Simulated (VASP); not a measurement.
SnSO, 3 atoms in the cell. The cell holds a slab with vacuum, 3 atoms: a = 3.681 Å, b = 3.681 Å, c = 32.000 Å, α = 90.00°, β = 90.00°, γ = 120.00°. The cell was built by a generator and needn't be a form met in nature. The cell isn't the ideal one: biaxial strain +0.070, atoms relaxed.

```yaml
Program: VASP 6.6.1
Task: single point
Functional: PBE
Dispersion: D3(BJ)
Potentials_or_basis: VASP PAW PBE potentials, release 64 (Sn_d, O, S)
Cutoff: 520 eV
k_mesh: 9 × 9 × 1
Occupations: gaussian, width 0.02 eV
Spin: no spin polarisation
Dipole_correction: yes
Further_INCAR_settings: ALGO = Normal; EDIFF = 1e-07; NBANDS = 20
```

Potentials or basis: VASP PAW PBE potentials, release 64 (Sn_d, O, S).

Run with:

```bash
$ cat potpaw_PBE.64/Sn_d/POTCAR potpaw_PBE.64/O/POTCAR potpaw_PBE.64/S/POTCAR > POTCAR
$ mpirun -np 1 vasp_std > vasp.out
```

Hardware: 1 thread of Intel(R) Xeon(R) Platinum 8488C (Sapphire Rapids) (shared host).

Task: Estimate the wall time of this run.

Result: Run time: 2.2 min on 1 thread of Intel(R) Xeon(R) Platinum 8488C (Sapphire Rapids), with other jobs on the host, peak memory 0.49 GiB. Counts: scf iterations 26, k points 12.
